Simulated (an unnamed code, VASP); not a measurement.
**Cross-check of SiC (SiC, zinc blende at a = 4.302 A) between VASP and the unnamed code**

One calculation is typed for both programs; each brings its own data sets. How far apart do they land? The cell is taken from a series of runs on this material, whose earlier steps may have relaxed, scaled, displaced or heated it; both programs get it as it stands.

Program: the unnamed code. Level of theory: plane waves, with VASP 6.6.1 beside it; LDA. Results are calculated unless marked as measured.

## 1. Starting point

It takes space group F-43m (No. 216, cubic). The conventional cell has a = 4.302 Å, b = 4.302 Å, c = 4.302 Å, α = 90.00°, β = 90.00°, γ = 90.00°. Si has 4 C at 1.86 Å nearest. Nearest to C lie 4 Si at 1.86 Å. Farther neighbours are not listed.

## 2. The unnamed code: single point, LDA

The unnamed code runs on its default PAW (the set named soft_2) files.

A single point takes one fixed geometry, so differences don't come from the geometry; what else differs is listed under the comparison.

File input.yaml:

```yaml
crystal:
  lattice:
    - [4.302, 0.0, 0.0]
    - [0.0, 3.0419733727, 0.0]
    - [0.0, 0.0, 3.0419733727]
  atoms:
    - { symbol: Si, position: [0.0, 0.0, 0.0] }
    - { symbol: C, position: [0.25, 0.5, 0.0] }
    - { symbol: Si, position: [0.5, 0.5, 0.5] }
    - { symbol: C, position: [0.75, 0.0, 0.5] }
kpoints:
  mp_grid: { grid: [6, 8, 8] }
hamiltonian:
  xc: lda
scf:
  occupations: { method: fermi_dirac, width: 0.02 }
  convergence: { dr2_threshold: 1.0e-08 }
output:
  eigenvalues: true
checkpoint:
  write: az.b.run
  compress: false
  write_wavefunctions: false
```

Launch:

```bash
> dft run input.yaml --threads 2 --pin off --max-ram 4096MiB --backend cpu --events-out ev --progress --plain --runs-dir out
```

Numbers of over 12 decimals in the logs are rounded to 6 here.

What it wrote:

```text
Engine: dft, aarch64-unknown-linux-gnu
Pseudopotentials: kind: paw
Pseudopotential: Si, paw, valence charge 4, recommended cutoff 420 eV (normal), Si.paw
Pseudopotential: C, paw, valence charge 4, recommended cutoff 420 eV (normal), C.paw
Functional definition: SPW92
  exchange = slater_x
  correlation = pw_c
Crystal: 4 atoms, lattice volume = 39.809 Å³
Basis set: ecut = 420 eV, 775 PW (Γ)
Bands: 12, of which v1, the nominal top of the filled ones, is band 8 counted from 1 (7 counted from 0)
Symmetry: 16 space group operations
Space group: F-43m (ITA 216), of the structure as read, at distance tolerance 3.4e-5 Å
k-points: 60 of 384 (time reversal used)
Non-local potential: Si, projectors of the file, l = 0: 2, l = 1: 2, l = 2: 2
Non-local potential: C, projectors of the file, l = 0: 2, l = 1: 2, l = 2: 1
PAW form: soft (Blöchl's): semilocal exchange-correlation on the pseudo side does not see the compensation charge
PAW frozen core: Si, regenerated for the run's functional, and the local potential with it (the file was generated under x = pbe(κ = 0.804, μ = 0.219515), c = pbe(β = 0.066725))
PAW frozen core: C, regenerated for the run's functional, and the local potential with it (the file was generated under x = pbe(κ = 0.804, μ = 0.219515), c = pbe(β = 0.066725))
PAW one-centre angular grid: Si, 110 points (default); XC on 64 Gauss nodes
PAW one-centre angular grid: C, 110 points (default); XC on 64 Gauss nodes
Initial density: superposition of atomic densities (neutral atoms: chi_scale 0, normalization atom), corrected by the library's trained network
Initial wavefunctions: pseudopotential atomic-orbital guess
Functional: x = slater, c = lda
SCF iter   1: F=—  HF=-1704.396525 eV  |F-HF|=—  |Δ(HF+E_count)|=         —  Δρ=7.39e-3  dr2=2.06e-2  ethr=1.77e-3  ⟨swp⟩=5.8  Hψ=4885  notcnv=0
preconditioner: auto → none  [insulator: Δε(μ)=1.216 eV  Ē_g=12.136 eV  σ=0.020 eV  W_gap=1.00  n_scr=6 (ndim 8)  ℏωp=23.5 eV  f_vac=0.000  D(μ)=0.00/eV (n_scr^D=0)  ε∞_Penn≈4.8]
SCF iter   2: F=—  HF=-1704.390860 eV  |F-HF|=—  |Δ(HF+E_count)|=   5.66e-3  Δρ=3.30e-3  dr2=1.86e-3  ethr=1.29e-4  ⟨swp⟩=2.9  Hψ=1878  notcnv=0
SCF iter   3: F=—  HF=-1704.390378 eV  |F-HF|=—  |Δ(HF+E_count)|=   4.82e-4  Δρ=1.38e-3  dr2=3.00e-4  ethr=1.16e-5  ⟨swp⟩=2.8  Hψ=1267  notcnv=0
SCF iter   4: F=—  HF=-1704.390315 eV  |F-HF|=—  |Δ(HF+E_count)|=   6.38e-5  Δρ=4.68e-4  dr2=3.51e-5  ethr=1.88e-6  ⟨swp⟩=1.0  Hψ=720  notcnv=0
SCF iter   5: F=—  HF=-1704.390307 eV  |F-HF|=—  |Δ(HF+E_count)|=   7.98e-6  Δρ=7.47e-5  dr2=9.36e-7  ethr=2.19e-7  ⟨swp⟩=1.0  Hψ=720  notcnv=0
SCF iter   6: F=—  HF=-1704.390305 eV  |F-HF|=—  |Δ(HF+E_count)|=   1.77e-6  Δρ=4.24e-6  dr2=2.40e-9  ethr=6.25e-11  ⟨swp⟩=1.2  Hψ=2192  notcnv=0
SCF iter   7: F=-1704.390305 eV  HF=-1704.390305 eV  |F-HF|=1.00e-11  |Δ(HF+E_count)|=  1.68e-11  Δρ=4.62e-7  dr2=3.46e-11  ethr=1.50e-11  ⟨swp⟩=1.0  Hψ=1803  notcnv=0
SCF 1 converged in 7 iterations: F = -1704.390305 eV  dr2 = 3.46e-11
  greatest PAW one-centre occupation: 0.642 electrons in one spin orbital (limit 2), on the C atom at site 3 (counted from 0), in its partial waves of l = 0
SCF converged after 7 iterations
Free energy (F): -1704.390305 eV
Harris-Foulkes:  -1704.390305 eV  (|F-HF|=1.00e-11)
Internal energy: -1704.390305 eV  (E = F + TS)
E sigma→0 (E₀):  -1704.390305 eV
Fermi energy:    10.383745 eV
--- Per-component energies (eV) ---
  E_band       = 60.370742
  E_kinetic    = 275.686597
  E_local      = -207.878760  (includes V_loc(G=0)·N_el)
  E_nonlocal   = 108.907865
  E_hartree    = 62.806243
  E_xc         = -210.848943
  E_vxc        = -220.559144  (∫ρ·V_xc dr)
  E_paw        = -1156.375927  (= ΣΔE_a)
  E_vpaw       = -21.398294  (= ΣTr[D̂ρ^β])
  E_aug_tail   = 0.000029  (compensation charges beyond the density's cutoff)
  E_ewald      = -576.981736
  E_core_change = 0.294326  (= ΣΔE_core)
  E_smearing   = -0.000000  (= −TS)
  E_closure    = -0.000000  (closes the sum)
  Σ components = -1704.390305   (vs F -1704.390305, Δ=0.00e0)
--- Band table (eV; the first three rows and the last of 60) ---
  k-point 0: bands = [... 4 lower, 6.4695, 9.7379, 9.7380, 9.7380, 11.0215, 14.0682, 16.4622, 17.2077]
  k-point 1: bands = [... 4 lower, 6.6270, 8.8387, 9.3206, 9.7179, 11.7828, 15.0834, 16.7478, 17.1907]
  k-point 2: bands = [... 4 lower, 7.0500, 7.0798, 8.2016, 9.5866, 12.8141, 16.9897, 17.3754, 17.6130]
  k-point 59: bands = [... 4 lower, 4.5425, 4.5425, 4.8793, 4.8793, 14.9328, 14.9328, 19.4182, 19.4182]
```

Run time: 1.4 s. Hardware: 2 threads of Arm Neoverse V2, shared host; peak memory 0.3 GiB.

The column dr2 measures how far the density is from self-consistency, as an energy; F and HF (Harris–Foulkes) agree once it is small.

## 3. VASP: single point, LDA

The same cell, functional (in two slightly different forms), mesh and smearing now go to VASP, with its own data sets.

Lines of VASP's logs that name or quote its potential files are left out.

File INCAR:

```
SYSTEM = SiC
PREC = Accurate
ENCUT = 520
EDIFF = 1E-06
NELM = 120
ISMEAR = -1
SIGMA = 0.02
LREAL = .FALSE.
ALGO = Normal
GGA = PW92
NBANDS = 14
LORBIT = 11
LWAVE = .FALSE.
LCHARG = .FALSE.
ISIF = 2
LASPH = .TRUE.
GGA_COMPAT = .FALSE.
EFERMI = MIDGAP
KPAR = 4
```

File POSCAR:

```
SiC
1.0
    4.3020000000      0.0000000000      0.0000000000
    0.0000000000      3.0419733727      0.0000000000
    0.0000000000      0.0000000000      3.0419733727
Si C
2 2
Direct
    0.0000000000      0.0000000000      0.0000000000
    0.5000000000      0.5000000000      0.5000000000
    0.2500000000      0.5000000000      0.0000000000
    0.7500000000      0.0000000000      0.5000000000
```

File KPOINTS:

```
Automatic mesh
0
Gamma
6 8 8
0 0 0
```

The projector-augmented-wave data sets are Si and C (LDA family, release 64).

Launch:

```bash
> mpirun -np 4 vasp_std
```

What it wrote:

```text
[banner, memory and clock lines left out]
running    4 mpi-ranks, on    1 nodes
 distrk:  each k-point on    1 cores,    4 groups
 distr:  one band on    1 cores,    1 groups

 POSCAR found type information on POSCAR SiC
 POSCAR found :  2 types and       4 ions
|                                                                             |
|               ----> ADVICE to this user running VASP <----                  |
|                                                                             |
|     You enforced a specific xc type in the INCAR file but a different       |
|     [... a line on the potential file left out ...]
|     I HOPE YOU KNOW WHAT YOU ARE DOING!                                     |
|                                                                             |

 LDA part: xc-table for (Slater(with rela. corr.)+PW92), standard interpolation
 POSCAR, INCAR and KPOINTS ok, starting setup
 FFT: planning ... GRIDC
 FFT: planning ... GRID_SOFT
 FFT: planning ... GRID
 WAVECAR not read
 entering main loop
       N       E                     dE             d eps       ncg     rms          rms(c)
DAV:   1     0.267380016432E+02    0.26738E+02   -0.72642E+03  1680   0.100E+03
DAV:   2    -0.347167887230E+02   -0.61455E+02   -0.55658E+02  2354   0.176E+02
DAV:   3    -0.375939506321E+02   -0.28772E+01   -0.28612E+01  2280   0.355E+01
DAV:   4    -0.376216100901E+02   -0.27659E-01   -0.27651E-01  1974   0.421E+00
DAV:   5    -0.376219843856E+02   -0.37430E-03   -0.37424E-03  2250   0.458E-01    0.134E+01
DAV:   6    -0.334699566909E+02    0.41520E+01   -0.99549E+00  2112   0.191E+01    0.624E+00
DAV:   7    -0.333381776525E+02    0.13178E+00   -0.12170E+00  2220   0.678E+00    0.253E+00
DAV:   8    -0.332991952412E+02    0.38982E-01   -0.68714E-02  1920   0.169E+00    0.681E-01
DAV:   9    -0.332944244329E+02    0.47708E-02   -0.88272E-03  2124   0.643E-01    0.121E-01
DAV:  10    -0.332944726247E+02   -0.48192E-04   -0.51116E-04  2040   0.158E-01    0.640E-02
DAV:  11    -0.332944757374E+02   -0.31127E-05   -0.14299E-05  2148   0.314E-02    0.200E-02
DAV:  12    -0.332944747248E+02    0.10126E-05   -0.20200E-06  1600   0.894E-03    0.632E-03
DAV:  13    -0.332944744448E+02    0.28005E-06   -0.90591E-07  1356   0.586E-03
   1 F= -.33294474E+02 E0= -.33294474E+02  d E =-.360582E-15
```

Hardware: 4 MPI ranks of AMD EPYC 7R13 (Zen 3), shared host.

OUTCAR, selected parts (step 3):

```text
ion  position               nearest neighbor table
   1  0.000  0.000  0.000-   3 1.86   4 1.86   4 1.86   3 1.86   2 3.04   2 3.04   2 3.04   2 3.04
                             2 3.04   2 3.04   2 3.04   2 3.04
   2  0.500  0.500  0.500-   3 1.86   4 1.86   3 1.86   4 1.86   1 3.04   1 3.04   1 3.04   1 3.04
                             1 3.04   1 3.04   1 3.04   1 3.04
   3  0.250  0.500  0.000-   1 1.86   2 1.86   2 1.86   1 1.86
   4  0.750  0.000  0.500-   1 1.86   2 1.86   1 1.86   2 1.86

  LATTYP: Found a simple tetragonal cell.
 ALAT       =     3.0419733727
 C/A-ratio  =     1.4142135624

 Subroutine GETGRP returns: Found  8 space group operations
 (whereof  8 operations were pure point group operations)

The static configuration has the point symmetry D_2d.

 Found     60 irreducible k-points:

   k-points           NKPTS =     60   k-points in BZ     NKDIM =     60   number of bands    NBANDS=     14

   dimension x,y,z NGX =    32 NGY =   24 NGZ =   24
   dimension x,y,z NGXF=    64 NGYF=   48 NGZF=   48

   ENCUT  =  520.0 eV  38.22 Ry    6.18 a.u.   8.00  5.66  5.66*2*pi/ulx,y,z

   NELECT =      16.0000    total number of electrons

 k-points in reciprocal lattice and weights: Automatic mesh
   0.00000000  0.00000000  0.00000000       0.003
   0.16666667  0.00000000  0.00000000       0.005
   0.33333333  0.00000000  0.00000000       0.005
   0.50000000  0.00000000  0.00000000       0.003
   0.00000000  0.12500000  0.00000000       0.010
   0.16666667  0.12500000  0.00000000       0.021
   0.33333333  0.12500000  0.00000000       0.021
   0.50000000  0.12500000  0.00000000       0.010
   0.00000000  0.25000000  0.00000000       0.010
[...]
0.33333333  0.50000000  0.50000000       0.005
   0.50000000  0.50000000  0.50000000       0.003

 average (electrostatic) potential at core
       1 -81.3995       2 -81.3995       3 -48.4727       4 -48.4727

 E-fermi :   9.1467

 k-point     1 :       0.0000    0.0000    0.0000
  band No.  band energies     occupation
    ...
      4       5.2423      2.00000
      5       5.2423      2.00000
      6       8.5087      2.00000
      7       8.5088      2.00000
      8       8.5088      2.00000
      9       9.7845      0.00000
     10      12.8396      0.00000
     11      15.2618      0.00000
     12      15.9754      0.00000
     13      15.9754      0.00000
    ...

 k-point     2 :       0.1667    0.0000    0.0000
  band No.  band energies     occupation
    ...
      4       5.3933      2.00000
      5       5.3933      2.00000
      6       7.9907      2.00000
      7       8.1599      2.00000
      8       8.1599      2.00000
      9      10.1216      0.00000
     10      13.0624      0.00000
     11      15.3376      0.00000
     12      15.8546      0.00000
     13      16.4886      0.00000
    ...

 k-point     3 :       0.3333    0.0000    0.0000
  band No.  band energies     occupation
    ...
      4       5.8350      2.00000
      5       5.8350      2.00000
      6       6.7688      2.00000
      7       7.3722      2.00000
      8       7.3722      2.00000
      9      11.1151      0.00000
     10      13.7457      0.00000
     11      14.1598      0.00000
     12      16.1552      0.00000
     13      17.7452      0.00000
    ...

  Total        1.1360014      1.1433569      1.1433569      0.0000000      0.0000000     -0.0000000
  in kB       45.7202092     46.0162470     46.0162470      0.0000000      0.0000000     -0.0000000
  external PRESSURE =      45.9175677 kB  Pullay stress =       0.0000000 kB

  energy-cutoff  :      520.00
  volume of cell :       39.81
      direct lattice vectors                 reciprocal lattice vectors
     4.302000000  0.000000000  0.000000000     0.232450023  0.000000000  0.000000000
     0.000000000  3.041973373  0.000000000     0.000000000  0.328733975  0.000000000
     0.000000000  0.000000000  3.041973373     0.000000000  0.000000000  0.328733975

 POSITION                                       TOTAL-FORCE (eV/Angst)
 -----------------------------------------------------------------------------------
      0.00000      0.00000      0.00000        -0.000000      0.000000      0.000000
      2.15100      1.52099      1.52099        -0.000000     -0.000000      0.000000
      1.07550      1.52099      0.00000         0.000000     -0.000000     -0.000000
      3.22650      0.00000      1.52099         0.000000     -0.000000     -0.000000
 -----------------------------------------------------------------------------------
    total drift:                                0.000000     -0.000000     -0.000000

  FREE ENERGIE OF THE ION-ELECTRON SYSTEM (eV)
  ---------------------------------------------------
  free  energy   TOTEN  =       -33.2944744448 eV

  energy  without entropy=      -33.2944744448  energy(sigma->0) =      -33.29447444

 total charge
# of ion       s       p       d       tot
------------------------------------------
    1        0.716   1.012   0.000   1.729
    2        0.716   1.012   0.000   1.729
    3        0.833   1.748   0.000   2.581
    4        0.833   1.748   0.000   2.581
--------------------------------------------------
tot          3.099   5.521   0.000   8.619

[... 3 further parts left out ...]
```

The run ends at a pressure of 4.59 GPa.

## 4. Comparison

Known differences besides the potentials themselves: the cutoff is 420 eV in the unnamed code and 520 eV in VASP; VASP's log shows a relativistic correction to its local exchange, the unnamed code's none. Total energies have different zeros and are not compared.

The two programs side by side:

```csv
quantity,unnamed code,VASP,difference
gap on the k mesh (eV),1.284,1.276,+0.008
```

A gap on the mesh is an upper bound, since the band edges may lie between its points.

## 5. Outcome

* difference in gap on the k mesh (single point, LDA): 0.0078 eV

**Reading.** The difference in gap on the k mesh is 0.0078 eV (single point, LDA), within the 0.08 eV picked in this series as the mark of a large difference. Such differences can come from data sets, numerical settings and the points named under the comparisons, not from the functional's error against experiment.

[Lines on the potential files, build, host, timing and source positions are cut from VASP's logs without a mark.]

[Logs are printed without paths, hosts, clocks, repeated set-up lines and the standing remarks that a program may print on its own settings, such as how far it seeks lower states.]

[Hosts, paths, dates, database ids (printed as entryN), source tags and the programs' standing remarks are cut or masked in the printed files.]

[VASP runs that did not converge can be left out without a line of their own.]
